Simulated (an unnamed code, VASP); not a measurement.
# Te2Mo (MoTe2) in two plane-wave programs, part 2 of 2

One calculation is typed for both programs; each brings its own data sets. How far apart do they land? The cell is generated by rule, not measured, and may not be a known phase. Of the first pair: The structure shown is the start of the unnamed-code relaxation below; VASP solves that cell, so the two are compared at the walk's first step.

VASP 6.6.1 and the unnamed code.

So far: Set-up; the unnamed code: relaxation, PBE with D3(BJ); VASP: single point, PBE with D3(BJ), start cell, pair 1.

## 4. Comparison

Known differences besides the potentials themselves: fixed occupations in the unnamed code, narrow Gaussian smearing in VASP; the data sets hold 138 valence electrons in the unnamed code (on its default PAW (the set named soft_2) files) and 78 in VASP; the cutoff is 420 eV in the unnamed code and 400 eV in VASP. Total energies have different zeros and are not compared.

Forces (eV/Å; atoms numbered as in POSCAR):

```
atom       unnamed x, y, z          VASP x, y, z
 Te1   0.000, 0.000, 0.003  0.000, 0.000, -0.013
 Te2   0.000, 0.000, 0.033   0.000, 0.000, 0.049
 Te3   0.000, 0.000, 0.003  0.000, 0.000, -0.013
 Te4   0.000, 0.000, 0.033   0.000, 0.000, 0.049
 Te5   0.000, 0.000, 0.003  0.000, 0.000, -0.013
 Te6   0.000, 0.000, 0.033   0.000, 0.000, 0.049
 Mo7  0.000, 0.000, -0.036  0.000, 0.000, -0.037
 Mo8  0.000, 0.000, -0.036  0.000, 0.000, -0.037
 Mo9  0.000, 0.000, -0.036  0.000, 0.000, -0.037
```

The forces differ by 7.5 meV/Å r.m.s., which is 35.6 % of the r.m.s. force of 0.021 eV/Å (both taken over all components).

## 5. The unnamed code: relaxation, PBE with D3(BJ)

This run makes the geometry at which the two programs are then compared. The cell compared in this pair holds 219.65 Å³, against 224.27 Å³ for the pair before.

The structure compared here is the end of the unnamed-code relaxation.

This is the run of step 2 again, met here at its other cell.

## 6. VASP: single point, PBE with D3(BJ), cell relaxed in part, pair 2

The same cell, functional and mesh now go to VASP, with its own data sets.

INCAR reads:

```
SYSTEM = Te2Mo
PREC = Accurate
ENCUT = 500
EDIFF = 1E-06
NELM = 120
ISMEAR = 0
SIGMA = 0.01
LREAL = .FALSE.
ALGO = Normal
GGA = PE
IVDW = 12
NBANDS = 48
LASPH = .TRUE.
LORBIT = 11
LWAVE = .FALSE.
LCHARG = .FALSE.
ISIF = 2
GGA_COMPAT = .FALSE.
EFERMI = MIDGAP
KPAR = 2
```

POSCAR reads:

```
Te2Mo
1.0
    3.5200000000      0.0000000000      0.0000000000
   -1.7600000000      3.0484094213      0.0000000000
    0.0000000000      0.0000000000     20.4696680646
Te Mo
6 3
Direct
    0.3333333333      0.6666666667      0.9984033611
    0.3333333333      0.6666666667      0.1748776725
    0.0000000000      0.0000000000      0.3317366944
    0.0000000000      0.0000000000      0.5082110058
    0.6666666667      0.3333333333      0.6650700277
    0.6666666667      0.3333333333      0.8415443392
    0.0000000000      0.0000000000      0.0865275789
    0.6666666667      0.3333333333      0.4198609122
    0.3333333333      0.6666666667      0.7531942455
```

KPOINTS reads:

```
Automatic mesh
0
Gamma
8 8 2
0 0 0
```

Potentials, in the order of the species: Te and Mo_sv (PBE family, release 64).

Started as:

```
> mpirun -np 2 vasp_std
```

Numbers of over 12 decimals in the logs are rounded to 6 here.

Log:

```text
[... set-up lines as in an earlier step ...]
 entering main loop
       N       E                     dE             d eps       ncg     rms          rms(c)
DAV:   1     0.613937342628E+03    0.61394E+03   -0.39768E+04  2232   0.142E+03
DAV:   2    -0.162830834129E+02   -0.63022E+03   -0.61025E+03  2376   0.340E+02
DAV:   3    -0.545465593312E+02   -0.38263E+02   -0.37212E+02  2376   0.707E+01
DAV:   4    -0.556863372249E+02   -0.11398E+01   -0.11283E+01  2368   0.116E+01
[...]
DAV:  14    -0.538539272967E+02    0.39407E-04   -0.91226E-05  2288   0.356E-02    0.103E-01
DAV:  15    -0.538539082603E+02    0.19036E-04   -0.52852E-05  2504   0.310E-02    0.461E-02
DAV:  16    -0.538539074016E+02    0.85865E-06   -0.24319E-06  1728   0.662E-03
   1 F= -.58793510E+02 E0= -.58793510E+02  d E =0.000000E+00
```

Hardware: 2 MPI ranks of Intel Xeon Platinum 8488C (Sapphire Rapids), shared host.

From OUTCAR (step 6):

```text
 Edisp (eV)   -4.93960

  Total      -0.80737    -0.80737     0.06108     0.00000    -0.00000     0.00000
  in kB      -5.88923    -5.88923     0.44557     0.00000    -0.00000     0.00000
  external pressure =       -3.78 kB  Pullay stress =        0.00 kB

 POSITION                                       TOTAL-FORCE (eV/Angst)
 -----------------------------------------------------------------------------------
     -0.00000      2.03227     20.43699         0.000000     -0.000000     -0.015161
     -0.00000      2.03227      3.57969        -0.000000      0.000000      0.015504
      0.00000      0.00000      6.79054         0.000000     -0.000000     -0.015161
      0.00000      0.00000     10.40291         0.000000     -0.000000      0.015504
      1.76000      1.01614     13.61376         0.000000     -0.000000     -0.015161
      1.76000      1.01614     17.22613        -0.000000     -0.000000      0.015504
      0.00000      0.00000      1.77119        -0.000000      0.000000     -0.000343
      1.76000      1.01614      8.59441        -0.000000      0.000000     -0.000343
     -0.00000      2.03227     15.41764         0.000000      0.000000     -0.000343
 -----------------------------------------------------------------------------------
    total drift:                                0.000000     -0.000000     -0.000273

  FREE ENERGIE OF THE ION-ELECTRON SYSTEM (eV)
  ---------------------------------------------------
  free  energy   TOTEN  =       -58.7935097781 eV

  energy  without entropy=      -58.7935097781  energy(sigma->0) =      -58.79350978

[... 1 part as in an earlier step ...]

[... 2 further parts left out ...]
[key lines of the parts left out:]
E-fermi :   8.9448
```

The run ends at a pressure of -0.38 GPa, with forces up to 0.016 eV/Å.

## 7. Differences

What differs besides the data sets and the points named for the pairs above, as far as they apply: the data sets hold 138 valence electrons in the unnamed code (on its default PAW (the set named soft_2) files) and 78 in VASP; the cutoff is 420 eV in the unnamed code and 500 eV in VASP; the unnamed code's pressure holds a Pulay correction, VASP's none. Total energies have different zeros and are not compared.

The two programs side by side:

```
              quantity  unnamed  VASP  difference
        pressure (GPa)   -0.37  -0.38       +0.01
gap on the k mesh (eV)   0.718  0.712      +0.005
```

The largest component of a force difference here is 16 meV/Å. A gap on the mesh is an upper bound, since the band edges may lie between its points.

## 8. What came out

| Quantity | Value |
| --- | --- |
| r.m.s. force difference (single point, PBE with D3(BJ), start cell, pair 1) | 7.5 meV/Å |
| difference in gap on the k mesh (single point, PBE with D3(BJ), cell relaxed in part, pair 2) | 0.0054 eV |
| r.m.s. force difference (single point, PBE with D3(BJ), cell relaxed in part, pair 2) | 7.4 meV/Å |

**Reading.** The r.m.s. force difference is 7.5 meV/Å (single point, PBE with D3(BJ), start cell, pair 1), within the 12 meV/Å picked in this series as the mark of a large difference. The data sets hold unlike numbers of valence electrons (138 in the unnamed code and 78 in VASP), so part of the differences may come from the potentials. Such differences can come from data sets, numerical settings and the points named under the comparisons, not from the functional's error against experiment.

[Lines on the potential files, build, host, timing and source positions are cut from VASP's logs without a mark.]

[Logs are printed without paths, hosts, clocks, repeated set-up lines and the standing remarks that a program may print on its own settings, such as how far it seeks lower states.]

[Hosts, paths, dates, database ids (printed as entryN), source tags and the programs' standing remarks are cut or masked in the printed files.]

[VASP runs that did not converge can be left out without a line of their own.]
